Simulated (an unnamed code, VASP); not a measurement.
# Ta2CN in two plane-wave programs, part 2 of 2

Aim: how closely do two programs agree when they are given the same cell, functional and k mesh? The cell is taken from a series of runs on this material, whose earlier steps may have relaxed, scaled, displaced or heated it; both programs get it as it stands.

VASP 6.6.1 and the unnamed code.

So far: Starting point; VASP: relaxation of cell and atoms, PBEsol, pair 1.

### Step 3. The unnamed code: relaxation of cell and atoms, PBEsol, pair 1

Level of this step: the unnamed code beside VASP: Kohn-Sham DFT, plane waves, PBEsol (unnamed code).

The unnamed code runs on its PAW soft_1 files.

The same cell, functional, mesh and smearing now go to the unnamed code.

Input file input.yaml:

```yaml
crystal:
  lattice:
    - [0.0, 4.43, 4.43]
    - [4.43, 0.0, 4.43]
    - [4.43, 4.43, 0.0]
  atoms:
    - { symbol: Ta, position: [0.0, 0.0, 0.0] }
    - { symbol: Ta, position: [0.0, 0.0, 0.5] }
    - { symbol: Ta, position: [0.0, 0.5, 0.0] }
    - { symbol: Ta, position: [0.0, 0.5, 0.5] }
    - { symbol: Ta, position: [0.5, 0.0, 0.0] }
    - { symbol: Ta, position: [0.5, 0.0, 0.5] }
    - { symbol: Ta, position: [0.5, 0.5, 0.0] }
    - { symbol: Ta, position: [0.5, 0.5, 0.5] }
    - { symbol: "N", position: [0.25, 0.25, 0.25] }
    - { symbol: "N", position: [0.25, 0.25, 0.75] }
    - { symbol: "N", position: [0.25, 0.75, 0.25] }
    - { symbol: "N", position: [0.75, 0.25, 0.75] }
    - { symbol: C, position: [0.25, 0.75, 0.75] }
    - { symbol: C, position: [0.75, 0.25, 0.25] }
    - { symbol: C, position: [0.75, 0.75, 0.25] }
    - { symbol: C, position: [0.75, 0.75, 0.75] }
kpoints:
  mp_grid: { grid: [7, 7, 7] }
scf:
  occupations: { method: fermi_dirac, width: 0.05 }
hamiltonian:
  xc: pbesol
  pseudopotentials: { kind: paw, paw: { folder: soft_1 }, xc_functional: pbe }
basis:
  ecutwfc: 600
output:
  forces: true
  stress: true
relax:
  f_tol: 0.005
  max_steps: 70
  cell: { stress_tol: 0.02, p_target: 0 }
```

Run with:

```
> dft run input.yaml --threads 4 --pin off --max-ram 10240MiB --backend cpu --events-out ev --progress --plain --runs-dir out
```

Numbers of over 12 decimals in the logs are rounded to 6 here.

Log:

```text
Engine: dft, aarch64-unknown-linux-gnu
Pseudopotentials: kind: paw
Pseudopotential: Ta, paw, valence charge 13, recommended cutoff 420 eV (normal), soft_1/Ta.paw
Pseudopotential: N, paw, valence charge 5, recommended cutoff 420 eV (normal), soft_1/N.paw
Pseudopotential: C, paw, valence charge 4, recommended cutoff 420 eV (normal), soft_1/C.paw
Functional definition: PBEsol
  exchange = pbesol_x
  correlation = pbesol_c
Crystal: 16 atoms, lattice volume = 173.877 Å³
Basis set: ecut = 600 eV, 5817 PW (Γ), exchange–correlation on 108×108×108 points (8 copies of the dense FFT grid, shifted against one another)
Bands: 86, of which v1, the nominal top of the filled ones, is band 70 counted from 1 (69 counted from 0)
Symmetry: 8 space group operations
Space group: Imma (ITA 74), of the structure as read, at distance tolerance 5.6e-5 Å
k-points: 64 of 343
Non-local potential: Ta, projectors of the file, l = 0: 3, l = 1: 2, l = 2: 2, l = 3: 1
Non-local potential: N, projectors of the file, l = 0: 2, l = 1: 2, l = 2: 1
Non-local potential: C, projectors of the file, l = 0: 2, l = 1: 2, l = 2: 1
PAW form: soft (Blöchl's): semilocal exchange-correlation on the pseudo side does not see the compensation charge
PAW frozen core: Ta, regenerated for the run's functional, and the local potential with it (the file was generated under x = pbe(κ = 0.804, μ = 0.219515), c = pbe(β = 0.066725))
PAW frozen core: N, regenerated for the run's functional, and the local potential with it (the file was generated under x = pbe(κ = 0.804, μ = 0.219515), c = pbe(β = 0.066725))
PAW frozen core: C, regenerated for the run's functional, and the local potential with it (the file was generated under x = pbe(κ = 0.804, μ = 0.219515), c = pbe(β = 0.066725))
PAW one-centre angular grid: Ta, 590 points (default); XC on 64 Gauss nodes
PAW one-centre angular grid: N, 110 points (default); XC on 64 Gauss nodes
PAW one-centre angular grid: C, 110 points (default); XC on 64 Gauss nodes
Initial density: superposition of atomic densities (chi_scale 0.1, normalization cell, long waves kept (reshape's long-wave potential 0.03 eV rms))
Initial wavefunctions: pseudopotential atomic-orbital guess
Functional: x = pbesol(κ = 0.804, μ = 0.123457), c = pbesol(β = 0.046)
SCF iter   1: F=—  HF=-80981.606788 eV  |F-HF|=—  |Δ(HF+E_count)|=         —  Δρ=9.59e-2  dr2=3.28e1  ethr=3.10e-3  ⟨swp⟩=5.2  Hψ=20605  notcnv=0  defer=16
preconditioner: auto → Kerker (q_TF=auto, 2.632 Å⁻¹)  [metal: Δε(μ)=0.003 eV  Ē_g=9.454 eV  σ=0.050 eV  W_gap=0.01  n_scr=58 (ndim 8)  ℏωp=24.5 eV  f_vac=0.000  D(μ)=4.88/eV (n_scr^D=26)]
SCF iter   2: F=—  HF=-80975.412910 eV  |F-HF|=—  |Δ(HF+E_count)|=    6.19e0  Δρ=3.72e-2  dr2=5.80e0  ethr=3.10e-3  ⟨swp⟩=3.0  Hψ=9758  notcnv=0  defer=319
SCF iter   3: F=—  HF=-80974.267085 eV  |F-HF|=—  |Δ(HF+E_count)|=    1.15e0  Δρ=1.47e-2  dr2=6.32e-1  ethr=3.10e-3  ⟨swp⟩=3.0  Hψ=8491  notcnv=0  defer=318
SCF iter   4: F=—  HF=-80974.090720 eV  |F-HF|=—  |Δ(HF+E_count)|=   1.76e-1  Δρ=2.11e-3  dr2=2.20e-2  ethr=4.52e-4  ⟨swp⟩=2.7  Hψ=8461  notcnv=0  defer=297
SCF iter   5: F=—  HF=-80974.084835 eV  |F-HF|=—  |Δ(HF+E_count)|=   5.89e-3  Δρ=7.80e-4  dr2=1.15e-3  ethr=1.57e-5  ⟨swp⟩=2.0  Hψ=7009  notcnv=0  defer=297
SCF iter   6: F=—  HF=-80974.084570 eV  |F-HF|=—  |Δ(HF+E_count)|=   2.65e-4  Δρ=1.59e-4  dr2=4.96e-5  ethr=8.23e-7  ⟨swp⟩=2.0  Hψ=7699  notcnv=0  defer=297
SCF iter   7: F=—  HF=-80974.084427 eV  |F-HF|=—  |Δ(HF+E_count)|=   1.43e-4  Δρ=2.73e-5  dr2=1.98e-6  ethr=3.54e-8  ⟨swp⟩=2.0  Hψ=7662  notcnv=0  defer=297
SCF iter   8: F=—  HF=-80974.084427 eV  |F-HF|=—  |Δ(HF+E_count)|=   3.58e-7  Δρ=7.35e-6  dr2=1.79e-7  ethr=1.42e-9  ⟨swp⟩=2.0  Hψ=8998  notcnv=0  defer=297
SCF iter   9: F=-80974.084427 eV  HF=-80974.084427 eV  |F-HF|=3.67e-9  |Δ(HF+E_count)|=   4.06e-8  Δρ=1.92e-6  dr2=5.70e-9  ethr=7.14e-11  ⟨swp⟩=4.0  Hψ=16647  notcnv=0
SCF 1 converged in 9 iterations: F = -80974.084427 eV  dr2 = 5.70e-9
  greatest PAW one-centre occupation: 0.999 electrons in one spin orbital (limit 2), on the Ta atom at site 5 (counted from 0), in its partial waves of l = 0
relax step   1: F+E_penalty+E_count = -80974.08442667 eV  Δ(F+E_penalty+E_count) = +0.000e0 eV  max|allowed force component| = 5.966e-1 eV/Å  Δτ_max = 0.0000 Å  P = -5.187 GPa  Ω = 173.877 Å³  (9 SCF iters, dr2 threshold 1.00e-7 eV, accepted)
[...]
relax step   5: F+E_penalty+E_count = -80974.35974053 eV  Δ(F+E_penalty+E_count) = -6.861e-3 eV  max|allowed force component| = 2.024e-2 eV/Å  Δτ_max = 0.0088 Å  P = +0.095 GPa  Ω = 171.941 Å³  energy of the carried Pulay correction = +1.918e-4 eV  (5 SCF iters, dr2 threshold 1.60e-6 eV, accepted)
[...]
relax step   6: F+E_penalty+E_count = -80974.35983895 eV  Δ(F+E_penalty+E_count) = -9.841e-5 eV  max|allowed force component| = 7.461e-3 eV/Å  Δτ_max = 0.0030 Å  P = +0.004 GPa  Ω = 171.973 Å³  energy of the carried Pulay correction = +1.887e-4 eV  (6 SCF iters, dr2 threshold 5.08e-8 eV, accepted)
[...]
relax step   7: F+E_penalty+E_count = -80974.35985578 eV  Δ(F+E_penalty+E_count) = -1.683e-5 eV  max|allowed force component| = 1.297e-3 eV/Å  Δτ_max = 0.0009 Å  P = -0.002 GPa  Ω = 171.980 Å³  energy of the carried Pulay correction = +1.880e-4 eV  (6 SCF iters, dr2 threshold 3.48e-9 eV, accepted)
[...]
relax step   8: F+E_penalty+E_count = -80974.35966904 eV  Δ(F+E_penalty+E_count) = +1.867e-4 eV  max|allowed force component| = 1.302e-3 eV/Å  Δτ_max = 0.0000 Å  P = -0.002 GPa  Ω = 171.980 Å³  stress off target by 1.62e-2 GPa  SCF on the basis re-selected at this cell (its energy is not comparable with the rows above)  (4 SCF iters)
basis re-selected at this cell: Δ(F+E_penalty+E_count) = +1.867e-4 eV, ΔP = -0.000 GPa vs the last step (what re-selecting the basis moved, of the pressure what is left beyond the Pulay correction that the steps carried, after the strain that the cell walked since its last selection, with what the two solves' SCF thresholds leave and, on support functions, any second-order correction that the steps lacked; it is no measure of the basis error at this ecutwfc). The dense FFT grid was sized anew with the basis: this SCF ran on 50×50×50 points, the steps before it on 54×54×54, so part of this shift can come from that change (see relax.cell in the input reference). [rest of the remark cut]
SCF converged after 4 iterations
Free energy (F): -80974.359669 eV
Harris-Foulkes:  -80974.359669 eV  (|F-HF|=1.46e-11)
Internal energy: -80974.322930 eV  (E = F + TS)
E sigma→0 (E₀):  -80974.341299 eV
Entropy (-TS):   -0.036740 eV (-2.296 meV/atom)
Fermi energy:    20.768298 eV
--- Per-component energies (eV) ---
  E_band       = -444.255023
  E_kinetic    = 4025.114698
  E_local      = -4467.324829  (includes V_loc(G=0)·N_el)
  E_nonlocal   = 166.464318
  E_hartree    = 1600.075988
  E_xc         = -2986.099006
  E_vxc        = -2416.445440  (∫ρ·V_xc dr)
  E_paw        = -66328.410634  (= ΣΔE_a)
  E_vpaw       = -952.216057  (= ΣTr[D̂ρ^β])
  E_aug_tail   = 0.000319  (compensation charges beyond the density's cutoff)
  E_ewald      = -12986.050283
  E_core_change = 1.906500  (= ΣΔE_core)
  E_smearing   = -0.036740  (= −TS)
  E_closure    = 0.000000  (closes the sum)
  Σ components = -80974.359669   (vs F -80974.359669, Δ=0.00e0)
--- Forces (eV/Å), atoms counted from 1 ---
  atom   1  Ta     0.00000000     0.00000000     0.00020414
  atom   2  Ta    -0.00000000    -0.00000000     0.00020414
  atom   3  Ta    -0.00092969     0.00092969    -0.00000000
  atom   4  Ta    -0.00130236     0.00130236     0.00000000
  atom   5  Ta     0.00130236    -0.00130236    -0.00000000
  atom   6  Ta     0.00092969    -0.00092969     0.00000000
  atom   7  Ta     0.00000000     0.00000000    -0.00020414
  atom   8  Ta    -0.00000000    -0.00000000    -0.00020414
  atom   9  N      0.00000000     0.00000000     0.00000000
  atom  10  N     -0.00000000     0.00000000     0.00000000
  atom  11  N      0.00000000     0.00000000     0.00000000
  atom  12  N      0.00000000     0.00000000    -0.00000000
  atom  13  C      0.00000000    -0.00000000     0.00000000
  atom  14  C     -0.00000000     0.00000000    -0.00000000
  atom  15  C     -0.00000000     0.00000000    -0.00000000
  atom  16  C      0.00000000    -0.00000000     0.00000000
  max |Σ_I F_I| component: 4.34e-18 eV/Å
--- Stress (GPa, compression-positive) ---
        0.005337       0.002816      -0.000000
        0.002816       0.005337       0.000000
       -0.000000       0.000000      -0.016202
  P = ⅓ Tr σ = -0.0018 GPa (-0.018 kbar)
--- Relaxed structure (7 steps of the walk, 7 accepted, 1 SCFs on fresh bases) ---
  F+E_penalty+E_count = -80974.35966904 eV   max|allowed force component| = 1.302e-3 eV/Å   (the final SCF, on the basis selected at the relaxed cell)
  cell:  # Å, volume = 171.9803 Å³
    - [0.00074708, 4.414292, 4.412925]
    - [4.414292, 0.00074708, 4.412925]
    - [4.415039, 4.415039, 0.0]
  atoms:
    - { symbol: Ta, position: [-0.00715441, -0.00715441, 0.00715441] }
    - { symbol: Ta, position: [-0.00715441, -0.00715441, 0.507154] }
    - { symbol: Ta, position: [-0.00950132, 0.509501, 0.0] }
    - { symbol: Ta, position: [-0.013933, 0.513933, 0.500000] }
    - { symbol: Ta, position: [0.513933, -0.013933, -2.7755575615628914e-17] }
    - { symbol: Ta, position: [0.509501, -0.00950132, 0.5] }
    - { symbol: Ta, position: [0.507154, 0.507154, -0.00715441] }
    - { symbol: Ta, position: [0.507154, 0.507154, 0.492846] }
    - { symbol: N, position: [0.25, 0.25, 0.25] }
    - { symbol: N, position: [0.25, 0.25, 0.75] }
    - { symbol: N, position: [0.25, 0.75, 0.25] }
    - { symbol: N, position: [0.75, 0.25, 0.75] }
    - { symbol: C, position: [0.25, 0.75, 0.75] }
    - { symbol: C, position: [0.75, 0.25, 0.25] }
    - { symbol: C, position: [0.75, 0.75, 0.25] }
    - { symbol: C, position: [0.75, 0.75, 0.75] }
```

Together with any earlier pass of the relaxation (not shown), it took 3.3 min on 4 threads of Arm Neoverse V1, shared host.

### Step 4. Side by side

Known differences besides the potentials themselves: the data sets hold 140 valence electrons in the unnamed code (on its PAW soft_1 files) and 124 in VASP; the unnamed code makes its cores anew for this functional, VASP keeps those of its PBE data sets; the unnamed code adds a Pulay correction to the stress that steers its cell, VASP none. Total energies have different zeros and are not compared.

Both answers:

| quantity | unnamed code | VASP | difference |
| --- | --- | --- | --- |
| volume (Å³) | 171.98 | 172.46 | -0.28 % |
| edge a after relaxation, in the typed setting (Å) | 6.242 | 6.247 | -0.09 % |
| edge c after relaxation, in the typed setting (Å) | 6.244 | 6.249 | -0.08 % |

### Step 5. VASP: relaxation of cell and atoms, PBEsol, pair 2

The relaxed volume is the usual yardstick between codes: in a stiff, nearly cubic crystal its relative difference is about their pressure difference at one cell divided by the bulk modulus.

Input file INCAR:

```
SYSTEM = Ta4CN3
PREC = Accurate
ENCUT = 600
EDIFF = 1E-07
NELM = 120
ISMEAR = -1
SIGMA = 0.05
LREAL = .FALSE.
ALGO = Normal
GGA = PS
NBANDS = 79
LASPH = .TRUE.
LORBIT = 11
LWAVE = .FALSE.
LCHARG = .FALSE.
ISIF = 3
IBRION = 2
NSW = 80
EDIFFG = -0.005
GGA_COMPAT = .FALSE.
NELMIN = 4
KPAR = 4
```

Input file POSCAR:

```
Ta4CN3
1.0
    0.0000000000      4.4150000000      4.4150000000
    4.4150000000      0.0000000000      4.4150000000
    4.4150000000      4.4150000000      0.0000000000
Ta N C
8 6 2
Direct
    0.0000000000      0.0000000000      0.0000000000
    0.0000000000      0.0000000000      0.5000000000
    0.0000000000      0.5000000000      0.0000000000
    0.0000000000      0.5000000000      0.5000000000
    0.5000000000      0.0000000000      0.0000000000
    0.5000000000      0.0000000000      0.5000000000
    0.5000000000      0.5000000000      0.0000000000
    0.5000000000      0.5000000000      0.5000000000
    0.2500000000      0.2500000000      0.2500000000
    0.2500000000      0.2500000000      0.7500000000
    0.2500000000      0.7500000000      0.2500000000
    0.2500000000      0.7500000000      0.7500000000
    0.7500000000      0.2500000000      0.2500000000
    0.7500000000      0.2500000000      0.7500000000
    0.7500000000      0.7500000000      0.2500000000
    0.7500000000      0.7500000000      0.7500000000
```

Input file KPOINTS:

```
Automatic mesh
0
Gamma
7 7 7
0 0 0
```

PAW data sets: Ta_pv, N and C (PBE family, release 64).

Run with:

```
> mpirun -np 4 vasp_std
```

Log:

```text
[banner, memory and clock lines left out]
running    4 mpi-ranks, on    1 nodes
[...]
[... a notice as in an earlier step ...]

 LDA part: xc-table for (Slater+PW92), standard interpolation
 POSCAR, INCAR and KPOINTS ok, starting setup
[...]
entering main loop
       N       E                     dE             d eps       ncg     rms          rms(c)
DAV:   1     0.138471351657E+04    0.13847E+04   -0.73576E+04 10112   0.188E+03
DAV:   2    -0.816253816386E+02   -0.14663E+04   -0.14112E+04 10855   0.548E+02
DAV:   3    -0.206274490292E+03   -0.12465E+03   -0.12094E+03 12057   0.146E+02
DAV:   4    -0.210517121244E+03   -0.42426E+01   -0.41279E+01 12512   0.246E+01
[...]
DAV:  15    -0.186576212548E+03    0.41118E-06   -0.11667E-06 10448   0.374E-03    0.144E-03
DAV:  16    -0.186576212435E+03    0.11296E-06   -0.12507E-07  7400   0.150E-03    0.302E-04
DAV:  17    -0.186576212414E+03    0.20787E-07   -0.31151E-08  7080   0.743E-04
   1 F= -.18657621E+03 E0= -.18654929E+03  d E =-.186576E+03
[... from here on, the cycles between the ionic steps are left out ...]
   2 F= -.18656907E+03 E0= -.18654516E+03  d E =0.714224E-02
   6 F= -.18678875E+03 E0= -.18676427E+03  d E =0.206478E-01
   7 F= -.18681604E+03 E0= -.18679207E+03  d E =-.664328E-02
   8 F= -.18681604E+03 E0= -.18679208E+03  d E =-.664147E-02
   9 F= -.18681624E+03 E0= -.18679235E+03  d E =-.199641E-03
  10 F= -.18681625E+03 E0= -.18679235E+03  d E =-.206386E-03
  11 F= -.18681632E+03 E0= -.18679245E+03  d E =-.769771E-04
  12 F= -.18681632E+03 E0= -.18679245E+03  d E =-.772282E-04
  13 F= -.18681633E+03 E0= -.18679249E+03  d E =-.771478E-05
  14 F= -.18681634E+03 E0= -.18679249E+03  d E =-.192649E-04
  15 F= -.18681635E+03 E0= -.18679249E+03  d E =-.285795E-05
 trial-energy change:   -0.000003  1 .order   -0.000003   -0.000004   -0.000002
 step:   1.4083(harm=  1.4083)  dis= 0.00024  next Energy=  -186.816346 (dE=-0.399E-05)
 reached required accuracy - stopping structural energy minimisation
```

Parts of OUTCAR (step 5):

```text
  Total        0.0032569      0.0032569      0.0081040      0.0054507      0.0000000      0.0000000
  in kB        0.0306066      0.0306066      0.0761572      0.0512230      0.0000000      0.0000000
  external PRESSURE =       0.0457902 kB  Pullay stress =       0.0000000 kB

 POSITION                                       TOTAL-FORCE (eV/Angst)
 -----------------------------------------------------------------------------------
      4.39989      4.39989      8.74568         0.000000      0.000000     -0.000944
      6.59983      6.59983      8.74568         0.000000      0.000000     -0.000944
      2.24754      4.35229      6.60092        -0.001828      0.001828      0.000000
      4.44748      6.55224      6.60092        -0.001828      0.001828      0.000000
      4.35229      2.24754      6.60092         0.001828     -0.001828      0.000000
      6.55224      4.44748      6.60092         0.001828     -0.001828      0.000000
      6.59983      6.59983      4.45615         0.000000      0.000000      0.000944
      4.39989      4.39989      4.45615         0.000000      0.000000      0.000944
      2.19994      2.19994      2.20031         0.000000      0.000000     -0.000000
      4.39989      4.39989      2.20031         0.000000      0.000000     -0.000000
      4.40059      2.19925      4.40061         0.000000      0.000000      0.000000
      6.60053      4.39919      4.40061         0.000000      0.000000      0.000000
      2.19925      4.40059      4.40061         0.000000      0.000000      0.000000
      4.39919      6.60053      4.40061         0.000000      0.000000     -0.000000
      4.39989      4.39989      6.60092         0.000000      0.000000      0.000000
      6.59983      6.59983      6.60092         0.000000      0.000000     -0.000000
 -----------------------------------------------------------------------------------
    total drift:                               -0.000000     -0.000000      0.000000

  FREE ENERGIE OF THE ION-ELECTRON SYSTEM (eV)
  ---------------------------------------------------
  free  energy   TOTEN  =      -186.8163450883 eV

  energy  without entropy=     -186.7686337126  energy(sigma->0) =     -186.79248940

[... 1 part as in an earlier step ...]

[... 3 further parts left out ...]
[key lines of the parts left out:]
E-fermi :   9.2055
```

### Step 6. The unnamed code: relaxation of cell and atoms, PBEsol, pair 2

The same cell, functional, mesh and smearing now go to the unnamed code.

The cell is taken from a series of runs on this material, whose earlier steps may have relaxed, scaled, displaced or heated it; both programs get it as it stands.

input.yaml: that of step 3 with these lines changed.

```diff
@@ -2,5 +2,5 @@
   lattice:
-    - [0.0, 4.43, 4.43]
-    - [4.43, 0.0, 4.43]
-    - [4.43, 4.43, 0.0]
+    - [0.0, 4.415, 4.415]
+    - [4.415, 0.0, 4.415]
+    - [4.415, 4.415, 0.0]
   atoms:
@@ -17,5 +17,5 @@
     - { symbol: "N", position: [0.25, 0.75, 0.25] }
+    - { symbol: "N", position: [0.25, 0.75, 0.75] }
+    - { symbol: "N", position: [0.75, 0.25, 0.25] }
     - { symbol: "N", position: [0.75, 0.25, 0.75] }
-    - { symbol: C, position: [0.25, 0.75, 0.75] }
-    - { symbol: C, position: [0.75, 0.25, 0.25] }
     - { symbol: C, position: [0.75, 0.75, 0.25] }
```

Run with:

```
> dft run input.yaml --threads 4 --pin off --max-ram 10240MiB --backend cpu --events-out ev --progress --plain --runs-dir out
```

Log:

```text
[...]
Crystal: 16 atoms, lattice volume = 172.116 Å³
Basis set: ecut = 600 eV, 5769 PW (Γ), exchange–correlation on 100×100×100 points (8 copies of the dense FFT grid, shifted against one another)
Bands: 87, of which v1, the nominal top of the filled ones, is band 71 counted from 1 (70 counted from 0)
Symmetry: 16 space group operations
[...]
k-points: 64 of 343
[...]
- { symbol: Ta, position: [0.506088, 0.506088, 0.493912] }
    - { symbol: N, position: [0.25, 0.25, 0.25] }
    - { symbol: N, position: [0.25, 0.25, 0.75] }
    - { symbol: N, position: [0.250000, 0.75, 0.25] }
    - { symbol: N, position: [0.250000, 0.75, 0.75] }
    - { symbol: N, position: [0.75, 0.250000, 0.25] }
    - { symbol: N, position: [0.75, 0.250000, 0.75] }
    - { symbol: C, position: [0.750000, 0.750000, 0.250000] }
    - { symbol: C, position: [0.750000, 0.750000, 0.750000] }
[key lines of the parts left out:]
SCF converged after 7 iterations
Free energy (F): -81239.308009 eV
Fermi energy:    21.269775 eV
P = ⅓ Tr σ = -0.0001 GPa (-0.001 kbar)
```

Together with any earlier pass of the relaxation (not shown), it took 3.9 min on 4 threads of Arm Neoverse V1, shared host.

### Step 7. Differences

What differs besides the data sets and the points named for the pairs above, as far as they apply: the data sets hold 142 valence electrons in the unnamed code (on its PAW soft_1 files) and 126 in VASP. Total energies have different zeros and are not compared.

The two programs side by side:

| quantity | unnamed code | VASP | difference |
| --- | --- | --- | --- |
| volume (Å³) | 169.97 | 170.49 | -0.31 % |
| edge a after relaxation, in the typed setting (Å) | 6.218 | 6.224 | -0.10 % |
| edge c after relaxation, in the typed setting (Å) | 6.216 | 6.222 | -0.10 % |

### Step 8. Summary of results

- difference in volume (relaxation of cell and atoms, PBEsol, pair 1): -0.28 %
- difference in volume (relaxation of cell and atoms, PBEsol, pair 2): -0.31 %

In words: The difference in volume is -0.31 % (relaxation of cell and atoms, PBEsol, pair 2), within the 1.2 % picked in this series as the mark of a large difference, as far as the stopping tolerances let one tell. The data sets hold unlike numbers of valence electrons (140 in the unnamed code and 124 in VASP and 142 in the unnamed code and 126 in VASP), so part of the differences may come from the potentials. How closely two codes agree says nothing of how well the functional describes the real material.

[Lines on the potential files, build, host, timing and source positions are cut from VASP's logs without a mark.]

[Logs are printed without paths, hosts, clocks, repeated set-up lines and the standing remarks that a program may print on its own settings, such as how far it seeks lower states.]

[Hosts, paths, dates, database ids (printed as entryN), source tags and the programs' standing remarks are cut or masked in the printed files.]

[VASP runs that did not converge can be left out without a line of their own.]
